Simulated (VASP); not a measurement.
# BaZrO3 in VASP: further runs

Aim: see how the results for BaZrO3 move with the level of theory and the settings. Levels: RPBE+U, PBE. Tasks: single point.

Everything below comes from runs of VASP 6.6.1. Logs are shortened: lines on timing, memory, paths and dates and some standing lists are left out, and cuts for length are marked.

## 1. The cell of the first run

The structure is cubic, space group Pm-3m (No. 221). Conventional cell: a = 4.228 Å, b = 4.228 Å, c = 4.228 Å, α = 90.00°, β = 90.00°, γ = 90.00°. Ba (site symmetry m-3m) has 12 O at 2.99 Å and 8 Zr at 3.66 Å within 3.9 Å. Zr (site symmetry m-3m) has 6 O at 2.11 Å within 2.8 Å. Within 2.8 Å of O (site symmetry 4/mmm) lie 2 Zr at 2.11 Å.

## 2. Single point, RPBE+U

The input, INCAR:

```
  PREC = Accurate
  ENCUT = 520
  EDIFF = 1E-6
  ISMEAR = 0
  SIGMA = 0.05
  LREAL = False
  LASPH = True
  NELM = 150
  ALGO = Normal
  ISIF = 2
  LWAVE = False
  LCHARG = True
  LMAXMIX = 4
  LDAU = True
  LDAUTYPE = 2
  LDAUL = -1 2 -1
  LDAUU = 0 2 0
  LDAUJ = 0 0 0
  LDAUPRINT = 1
  GGA = RP
  LELF = True
  LVHAR = True
  NBANDS = 28
```

The input, KPOINTS:

```
Automatic mesh
0
Gamma
  8 8 8
```

The input, POSCAR:

```
BaZrO3
1.0
    4.2283851526      0.0000000000      0.0000000000
    0.0000000000      4.2283851526      0.0000000000
    0.0000000000      0.0000000000      4.2283851526
Ba Zr O
1 1 3
Direct
    0.0000000000      0.0000000000      0.0000000000
    0.5000000000      0.5000000000      0.5000000000
    0.0000000000      0.5000000000      0.5000000000
    0.5000000000      0.5000000000      0.0000000000
    0.5000000000      0.0000000000      0.5000000000
```

Potentials or basis: VASP PAW PBE potentials, release 64 (Ba_sv, Zr_sv, O).

Run with:

```console
$ cat potpaw_PBE.64/Ba_sv/POTCAR potpaw_PBE.64/Zr_sv/POTCAR potpaw_PBE.64/O/POTCAR > POTCAR
$ mpirun -np 1 vasp_std > vasp.out
```

OUTCAR:

```text
PREC = Accurate
   ENCUT = 520
   EDIFF = 1E-6
   ISMEAR = 0
   LREAL = False
   LASPH = True
   NELM = 150
   ISIF = 2
   GGA = RP

 ion  position               nearest neighbor table
   1  0.000  0.000  0.000-   3 2.99   4 2.99   5 2.99   3 2.99   5 2.99   3 2.99   4 2.99   3 2.99
                             4 2.99   5 2.99   5 2.99   4 2.99   2 3.66   2 3.66   2 3.66   2 3.66
   2  0.500  0.500  0.500-   3 2.11   4 2.11   5 2.11   4 2.11   5 2.11   3 2.11   1 3.66   1 3.66
                             1 3.66   1 3.66   1 3.66   1 3.66   1 3.66   1 3.66
   3  0.000  0.500  0.500-   2 2.11   2 2.11   1 2.99   1 2.99   1 2.99   1 2.99
   4  0.500  0.500  0.000-   2 2.11   2 2.11   1 2.99   1 2.99   1 2.99   1 2.99
   5  0.500  0.000  0.500-   2 2.11   2 2.11   1 2.99   1 2.99   1 2.99   1 2.99

  LATTYP: Found a simple cubic cell.
 ALAT       =     4.2283851526

  Lattice vectors:

 A1 = (   4.2283851526,   0.0000000000,   0.0000000000)
 A2 = (   0.0000000000,   4.2283851526,   0.0000000000)
 A3 = (   0.0000000000,   0.0000000000,   4.2283851526)

Analysis of symmetry for initial positions (statically):
=====================================================================
 Subroutine PRICEL returns:
 Original cell was already a primitive cell.

 Routine SETGRP: Setting up the symmetry group for a
 simple cubic supercell.

 Subroutine GETGRP returns: Found 48 space group operations
 (whereof 48 operations were pure point group operations)
 out of a pool of 48 trial point group operations.

The static configuration has the point symmetry O_h .

Analysis of symmetry for dynamics (positions and initial velocities):
=====================================================================
 Subroutine PRICEL returns:
 Original cell was already a primitive cell.

 Routine SETGRP: Setting up the symmetry group for a
 simple cubic supercell.

 Subroutine GETGRP returns: Found 48 space group operations
 (whereof 48 operations were pure point group operations)
 out of a pool of 48 trial point group operations.

The dynamic configuration has the point symmetry O_h .

 Subroutine INISYM returns: Found 48 space group operations
 (whereof 48 operations are pure point group operations),
 and found     1 'primitive' translations

----------------------------------------------------------------------------------------

                                     Primitive cell

  volume of cell :      75.6003

  direct lattice vectors                    reciprocal lattice vectors
     4.228385153  0.000000000  0.000000000     0.236496905  0.000000000  0.000000000
     0.000000000  4.228385153  0.000000000     0.000000000  0.236496905  0.000000000
     0.000000000  0.000000000  4.228385153     0.000000000  0.000000000  0.236496905

  length of vectors
     4.228385153  4.228385153  4.228385153     0.236496905  0.236496905  0.236496905

  position of ions in fractional coordinates (direct lattice)
     0.000000000  0.000000000  0.000000000
     0.500000000  0.500000000  0.500000000
     0.000000000  0.500000000  0.500000000
     0.500000000  0.500000000  0.000000000
     0.500000000  0.000000000  0.500000000

  ion indices of the primitive-cell ions
   primitive index   ion index
                 1           1
                 2           2
                 3           3
                 4           4
                 5           5

----------------------------------------------------------------------------------------

 KPOINTS: Automatic mesh

Automatic generation of k-mesh.
 Grid dimensions read from file:
 generate k-points for:    8    8    8

 Generating k-lattice:

  Cartesian coordinates                     Fractional coordinates (reciprocal lattice)
     0.029562113  0.000000000  0.000000000     0.125000000  0.000000000  0.000000000
     0.000000000  0.029562113  0.000000000     0.000000000  0.125000000  0.000000000
     0.000000000  0.000000000  0.029562113     0.000000000  0.000000000  0.125000000

  Length of vectors
     0.029562113  0.029562113  0.029562113

  Shift w.r.t. Gamma in fractional coordinates (k-lattice)
     0.000000000  0.000000000  0.000000000

 Subroutine IBZKPT returns following result:
 ===========================================

 Found     35 irreducible k-points:

 Following reciprocal coordinates:
            Coordinates               Weight
  0.000000  0.000000  0.000000      1.000000
  0.125000  0.000000  0.000000      6.000000
  0.250000  0.000000  0.000000      6.000000
  0.375000  0.000000  0.000000      6.000000
  0.500000  0.000000  0.000000      3.000000
  0.125000  0.125000  0.000000     12.000000
[... 16 lines left out ...]
  0.375000  0.375000  0.125000     24.000000
  0.500000  0.375000  0.125000     24.000000
 [... further k-points ...]
   k-points           NKPTS =     35   k-points in BZ     NKDIM =     35   number of bands    NBANDS=     28
   number of dos      NEDOS =    301   number of ions     NIONS =      5
   total plane-waves  NPLWV =  32768
   dimension x,y,z NGX =    32 NGY =   32 NGZ =   32
   dimension x,y,z NGXF=    64 NGYF=   64 NGZF=   64
   ions per type =               1   1   3
   NGX,Y,Z   is equivalent  to a cutoff of  12.58, 12.58, 12.58 a.u.
   NGXF,Y,Z  is equivalent  to a cutoff of  25.16, 25.16, 25.16 a.u.
 SYSTEM =  unknown system
   PREC   = accura    normal or accurate (medium, high low for compatibility)
   ISTART =      0    job   : 0-new  1-cont  2-samecut
   ICHARG =      2    charge: 1-file 2-atom 10-const
   ISPIN  =      1    spin polarized calculation?
   LNONCOLLINEAR =      F non collinear calculations
   LSORBIT =      F    spin-orbit coupling
   LASPH  =      T    aspherical Exc in radial PAW
   ENCUT  =  520.0 eV  38.22 Ry    6.18 a.u.   7.86  7.86  7.86*2*pi/ulx,y,z
   NELM   =    150;   NELMIN=  2; NELMDL= -5     # of ELM steps
   EDIFF  = 0.1E-05   stopping-criterion for ELM
   LREAL  =      F    real-space projection
   EDIFFG = 0.1E-04   stopping-criterion for IOM
   NSW    =      0    number of steps for IOM
   IBRION =     -1    ionic relax: 0-MD 1-quasi-New 2-CG
   NFREE  =      0    steps in history (QN), initial steepest desc. (CG)
   ISIF   =      2    stress and relaxation
   ISYM   =      2    0-nonsym 1-usesym 2-fastsym
   POTIM  = 0.5000    time-step for ionic-motion
   TEBEG  =    0.0;   TEEND  =   0.0 temperature during run
   PSTRESS=    0.0 pullay stress
   NELECT =      40.0000    total number of electrons
   NUPDOWN=      -1.0000    fix difference up-down
   EMIN   =  10.00;   EMAX   =-10.00  energy-range for DOS
   EFERMI =   0.00;   METHOD = LEGACY
   ISMEAR =     0;   SIGMA  =   0.05  broadening in eV -4-tet -1-fermi 0-gaus
   EFERMI_NEDOS =   21; number of points for ismear=-14 and -15
   IALGO  =     38    algorithm
   IMIX   =      4    mixing-type and parameters
     AMIX     =   0.40;   BMIX     =  1.00
     AMIX_MAG =   1.60;   BMIX_MAG =  1.00
  volume/ion in A,a.u.               =      15.12       102.04
  Fermi-wavevector in a.u.,A,eV,Ry     =   1.324098  2.502183 23.854235  1.753237
  Thomas-Fermi vector in A             =   2.453658
   LORBIT       =      0    0 simple, 1 ext, 2 COOP (PROOUT), +10 PAW based schemes
 LDA+U is selected, type is set to LDAUTYPE =  2
   angular momentum for each species LDAUL =    -1    2   -1
   U (eV)           for each species LDAUU =   0.0  2.0  0.0
   J (eV)           for each species LDAUJ =   0.0  0.0  0.0
   GGA     = RP    functional components
   LHFCALC =     F    Hartree Fock is set to
   AEXX    =    0.0000 exact exchange contribution
   IVDW    =     0    specifies the selected vdW correction
   LEPSILON=     F    determine dielectric tensor
   LRPA    =     F    only Hartree local field effects (RPA)
 non-spin polarized calculation
 Gauss-broadening in eV      SIGMA  =   0.05
  energy-cutoff  :      520.00
  volume of cell :       75.60
 maximum number of plane-waves:      2048
 NGX is ok and might be reduce to    32
   NGX = 15   NGY = 15   NGZ = 15

atom =   2  type =  2  l = 2

 onsite density matrix

spin component  1

  0.0849  0.0000 -0.0000 -0.0000 -0.0000
  0.0000  0.0849 -0.0000 -0.0000 -0.0000
 -0.0000 -0.0000  0.2066 -0.0000  0.0000
 -0.0000 -0.0000 -0.0000  0.0849  0.0000
 -0.0000 -0.0000  0.0000  0.0000  0.2066

spin component  2

  0.0849  0.0000 -0.0000 -0.0000 -0.0000
  0.0000  0.0849 -0.0000 -0.0000 -0.0000
 -0.0000 -0.0000  0.2066 -0.0000  0.0000
 -0.0000 -0.0000 -0.0000  0.0849  0.0000
 -0.0000 -0.0000  0.0000  0.0000  0.2066

 occupancies and eigenvectors

  o =  0.0849  v =  1.0000  0.0000  0.0000  0.0000  0.0000  0.0000  0.0000  0.0000  0.0000  0.0000      0.0000  0.0000  0.0000  0.0000  0.0000  0.0000  0.0000  0.0000  0.0000  0.0000
  o =  0.0849  v =  0.0000  0.0000  0.0000  0.0000  0.0000  1.0000  0.0000  0.0000  0.0000  0.0000      0.0000  0.0000  0.0000  0.0000  0.0000  0.0000  0.0000  0.0000  0.0000  0.0000
  o =  0.0849  v =  0.0000 -0.2546 -0.0000  0.9670 -0.0000  0.0000  0.0000  0.0000  0.0000  0.0000      0.0000  0.0000  0.0000  0.0000  0.0000  0.0000  0.0000  0.0000  0.0000  0.0000
  o =  0.0849  v =  0.0000  0.0000  0.0000  0.0000  0.0000  0.0000 -0.2546 -0.0000  0.9670 -0.0000      0.0000  0.0000  0.0000  0.0000  0.0000  0.0000  0.0000  0.0000  0.0000  0.0000
  o =  0.0849  v =  0.0000  0.9670 -0.0000  0.2546 -0.0000  0.0000  0.0000  0.0000  0.0000  0.0000      0.0000  0.0000  0.0000  0.0000  0.0000  0.0000  0.0000  0.0000  0.0000  0.0000
  o =  0.0849  v =  0.0000  0.0000  0.0000  0.0000  0.0000  0.0000  0.9670 -0.0000  0.2546 -0.0000      0.0000  0.0000  0.0000  0.0000  0.0000  0.0000  0.0000  0.0000  0.0000  0.0000
  o =  0.2066  v =  0.0000  0.0000  0.0000  0.0000  0.0000  0.0000  0.0000 -0.0019  0.0000  1.0000      0.0000  0.0000  0.0000  0.0000  0.0000  0.0000  0.0000  0.0000  0.0000  0.0000
  o =  0.2066  v =  0.0000  0.0000 -0.0019  0.0000  1.0000  0.0000  0.0000  0.0000  0.0000  0.0000      0.0000  0.0000  0.0000  0.0000  0.0000  0.0000  0.0000  0.0000  0.0000  0.0000
  o =  0.2066  v =  0.0000  0.0000  0.0000  0.0000  0.0000  0.0000  0.0000 -1.0000 -0.0000 -0.0019      0.0000  0.0000  0.0000  0.0000  0.0000  0.0000  0.0000  0.0000  0.0000  0.0000
  o =  0.2066  v =  0.0000  0.0000 -1.0000 -0.0000 -0.0019  0.0000  0.0000  0.0000  0.0000  0.0000      0.0000  0.0000  0.0000  0.0000  0.0000  0.0000  0.0000  0.0000  0.0000  0.0000

 number of electron      39.9999986 magnetization

 Free energy of the ion-electron system (eV)
  ---------------------------------------------------
  ext. energy  EPLUGINS =         0.00000000
  ---------------------------------------------------
  free energy    TOTEN  =       -38.54683332 eV

  energy without entropy =      -38.54683332  energy(sigma->0) =      -38.54683332

 E-fermi :   4.1978     XC(G=0): -10.4230

 val. band max:        3.8250078374   @ k =   0.5000   0.5000   0.5000
 cond. band min:       7.2914225842   @ k =   0.0000   0.0000   0.0000
 fundamental gap:      3.4664147467
 Fermi energy:         4.1978330942

 k-point     1 :       0.0000    0.0000    0.0000
  band No.  band energies     occupation
      1     -43.8184      2.00000
      2     -21.9061      2.00000
      3     -21.9061      2.00000
      4     -21.9061      2.00000
      5     -21.6558      2.00000
      6     -12.6146      2.00000
[... 20 lines left out ...]
     27      11.1717      0.00000
     28      11.1717      0.00000

 k-point     2 :       0.1250    0.0000    0.0000
  band No.  band energies     occupation
      1     -43.8180      2.00000
      2     -21.9563      2.00000
      3     -21.9053      2.00000
      4     -21.9053      2.00000
      5     -21.6289      2.00000
      6     -12.6046      2.00000
[... 20 lines left out ...]
     27      11.1721      0.00000
     28      11.6411      0.00000

 k-point     3 :       0.2500    0.0000    0.0000
  band No.  band energies     occupation
      1     -43.8170      2.00000
      2     -22.0563      2.00000
      3     -21.9033      2.00000
      4     -21.9033      2.00000
      5     -21.5836      2.00000
      6     -12.6454      2.00000
[... 616 lines left out ...]
      3     -22.0770      2.00000
      4     -21.9283      2.00000
      5     -21.5635      2.00000
      6     -12.3439      2.00000
[... 20 lines left out ...]
     27      11.8644      0.00000
     28      12.5753      0.00000

 k-point    24 :       0.5000    0.3750    0.1250
  band No.  band energies     occupation
      1     -43.8129      2.00000
      2     -22.1147      2.00000
      3     -22.0764      2.00000
      4     -21.9272      2.00000
      5     -21.5665      2.00000
      6     -12.3267      2.00000
[... 20 lines left out ...]
     27      12.1206      0.00000
     28      12.7498      0.00000

 [... further k-points ...]
[... 5 lines left out ...]
  --------------------------------------------------------------------------------------
  -------------------------------------------------------------------------------------
  Total        2.8870152      2.8870152      2.8870152      0.0000000     -0.0000000     -0.0000000
  in kB       61.1837418     61.1837418     61.1837418      0.0000000     -0.0000000     -0.0000000
  external PRESSURE =      61.1837418 kB  Pullay stress =       0.0000000 kB

 VOLUME and BASIS-vectors are now :
 -----------------------------------------------------------------------------
  energy-cutoff  :      520.00
  volume of cell :       75.60
      direct lattice vectors                 reciprocal lattice vectors
     4.228385153  0.000000000  0.000000000     0.236496905  0.000000000  0.000000000
     0.000000000  4.228385153  0.000000000     0.000000000  0.236496905  0.000000000
     0.000000000  0.000000000  4.228385153     0.000000000  0.000000000  0.236496905

 POSITION                                       TOTAL-FORCE (eV/Angst)
 -----------------------------------------------------------------------------------
      0.00000      0.00000      0.00000         0.000000      0.000000      0.000000
      2.11419      2.11419      2.11419         0.000000      0.000000      0.000000
      0.00000      2.11419      2.11419         0.000000      0.000000      0.000000
      2.11419      2.11419      0.00000         0.000000      0.000000      0.000000
      2.11419      0.00000      2.11419         0.000000      0.000000      0.000000
 -----------------------------------------------------------------------------------
    total drift:                                0.000000     -0.000000     -0.000000

  FREE ENERGIE OF THE ION-ELECTRON SYSTEM (eV)
  ---------------------------------------------------
  free  energy   TOTEN  =       -38.5468333158 eV

  energy  without entropy=      -38.5468333158  energy(sigma->0) =      -38.54683332
```

Wall time 38 s (1 thread of AMD EPYC 9R45 (Zen 5), shared host); peak memory 0.19 GiB.

Results:

- Free energy: -38.5468 eV
- Pressure: 6.1 GPa
- Band gap on the k mesh: 3.47 eV (least direct gap 3.75 eV)

Levels at points of the mesh, in eV from the valence-band top:
| k point | band 18 | band 19 | band 20 | band 21 | band 22 | band 23 |
| --- | --- | --- | --- | --- | --- | --- |
| (0.00, 0.00, 0.00) | -0.28 | -0.28 | -0.28 | 3.47 | 3.47 | 3.47 |
| (0.50, 0.00, 0.00) | -1.60 | -0.53 | -0.53 | 3.94 | 5.88 | 5.88 |
| (0.50, 0.50, 0.00) | -0.94 | -0.91 | -0.07 | 5.82 | 5.82 | 6.37 |
| (0.50, 0.50, 0.50) | 0.00 | 0.00 | 0.00 | 5.89 | 5.89 | 5.89 |

Eigenvalues of the final occupation matrices:
```csv
site,spin,trace,eigenvalues
site 2 d,1,0.67,0.08 0.08 0.08 0.21 0.21
site 2 d,2,0.67,0.08 0.08 0.08 0.21 0.21
```

Caveat: the cell stands under pressure; the PAW data sets were made with another functional, which shifts forces and pressure a little; spin-orbit coupling is left out, which moves the levels of the heavy elements.

## 3. Single point, PBE

This run uses another cell than the first one, of 14.82 Å³/atom.

The input, INCAR:

```
ALGO     = Normal         # electronic algorithm
EDIFF    = 1E-7           # SCF threshold, eV
ENCUT    = 520            # plane-wave cutoff, eV
GGA      = PE             # functional
ISIF     = 2              # what is computed and relaxed
ISMEAR   = 0              # smearing method
LASPH    = True           # aspherical terms in the spheres
LCHARG   = False          # write CHGCAR
LREAL    = False          # projectors in reciprocal space
LWAVE    = False          # write WAVECAR
NBANDS   = 28             # bands
NELM     = 60             # most SCF steps
PREC     = Accurate       # precision mode
SIGMA    = 0.05           # smearing width, eV
```

The input, KPOINTS:

```
k-points
0
Gamma
  8 8 8
```

POSCAR: that of step 2 with these lines changed.

```diff
@@ -4,3 +4,3 @@
     0.0000000000      4.2283851526      0.0000000000
-    0.0000000000      0.0000000000      4.2283851526
+    0.0000000000      0.0000000000      4.1438174495
 Ba Zr O
```

Potentials or basis: VASP PAW PBE potentials, release 64 (Ba_sv, Zr_sv, O).

Run with:

```console
$ cat potpaw_PBE.64/Ba_sv/POTCAR potpaw_PBE.64/Zr_sv/POTCAR potpaw_PBE.64/O/POTCAR > POTCAR
$ mpirun -np 1 vasp_std > vasp.out
```

Run time: 79 s. Hardware: 1 thread of AMD EPYC 9R45 (Zen 5), shared host; peak memory 0.25 GiB.

Results (log left out):

```
Free energy            : -41.6848 eV
Pressure               : 4.2 GPa
Band gap on the k mesh : 3.11 eV (least direct gap 3.32 eV)
```

Stress tensor (GPa, compression positive):
```
2.52 0.00 0.00
0.00 2.52 0.00
0.00 0.00 7.43
```

Levels at points of the mesh, in eV from the valence-band top:
| k point | band 17 | band 18 | band 19 | band 20 | band 21 | band 22 | band 23 | band 24 |
| --- | --- | --- | --- | --- | --- | --- | --- | --- |
| (0.00, 0.00, 0.00) | -0.94 | -0.26 | -0.26 | -0.21 | 3.11 | 3.20 | 3.20 | 4.55 |
| (0.50, 0.00, 0.00) | -1.67 | -1.65 | -0.48 | -0.44 | 3.62 | 5.57 | 5.59 | 6.30 |
| (0.50, 0.50, 0.00) | -1.03 | -1.03 | -0.76 | -0.12 | 5.57 | 5.57 | 6.27 | 6.50 |
| (0.00, 0.00, 0.50) | -1.76 | -1.67 | -0.49 | -0.49 | 3.58 | 5.82 | 5.82 | 6.56 |
| (0.50, 0.00, 0.50) | -0.90 | -0.90 | -0.84 | -0.08 | 5.55 | 5.77 | 6.42 | 6.49 |
| (0.50, 0.50, 0.50) | -2.43 | -0.03 | 0.00 | 0.00 | 5.88 | 5.97 | 5.97 | 6.83 |

Caveat: the cell stands under pressure; spin-orbit coupling is left out, which moves the levels of the heavy elements. A k mesh can miss the band edges.

(Continued in part 2 of 2.)
